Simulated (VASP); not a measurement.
A convergence study with VASP on PbS (rock salt): one setting is varied, all else stays as given below, so the limit is that of these other settings.

```
PbS
1.0
    0.00000     2.97000     2.97000
    2.97000     0.00000     2.97000
    2.97000     2.97000     0.00000
Pb S
1 1
Direct
  0.00000   0.00000   0.00000
  0.50000   0.50000   0.50000
```

All values below come from PBE GGA, VASP's PBE PAW potentials (set 64) (plane waves; VASP). The tightest run used: 600 eV cut-off, 7×7×7 Γ-centred mesh, Gaussian smearing of 0.010 eV, potentials Pb_d S. The Γ modes are without LO–TO splitting, so the highest one here is the transverse optical mode, not the longitudinal one. The Γ-centred 7×7×7 mesh misses the L point, where PbS has its band edges, so ε∞ and the mode may still shift with the mesh.

### Question
The settings run are ENCUT = 200; ENCUT = 300; ENCUT = 400; ENCUT = 500; ENCUT = 600. From which on does the highest Γ mode stay within 2 cm⁻¹ of the tightest run?

### Answer
From ENCUT = 300 on: it is off by 0.1 there and by no more than 2 in any finer run, while ENCUT = 200 is off by 7.7.
```json
[
 {"setting": "ENCUT = 200", "mean ε∞": "15.24", "highest Γ mode (cm⁻¹)": "78.3", "plane waves": "343", "difference judged (cm⁻¹)": "7.7"},
 {"setting": "ENCUT = 300", "mean ε∞": "15.30", "highest Γ mode (cm⁻¹)": "70.5", "plane waves": "630", "difference judged (cm⁻¹)": "0.1"},
 {"setting": "ENCUT = 400", "mean ε∞": "15.31", "highest Γ mode (cm⁻¹)": "70.2", "plane waves": "966", "difference judged (cm⁻¹)": "0.3"},
 {"setting": "ENCUT = 500", "mean ε∞": "15.30", "highest Γ mode (cm⁻¹)": "70.8", "plane waves": "1363", "difference judged (cm⁻¹)": "0.2"},
 {"setting": "ENCUT = 600", "mean ε∞": "15.30", "highest Γ mode (cm⁻¹)": "70.5", "plane waves": "1807", "difference judged (cm⁻¹)": "0.0"}
]
```

Left out are rungs that failed or repeat a setting and relaxations that didn't move; long series are thinned to 24 rows.

The compound is PbS in the rock salt structure. The cell was not relaxed at this level.
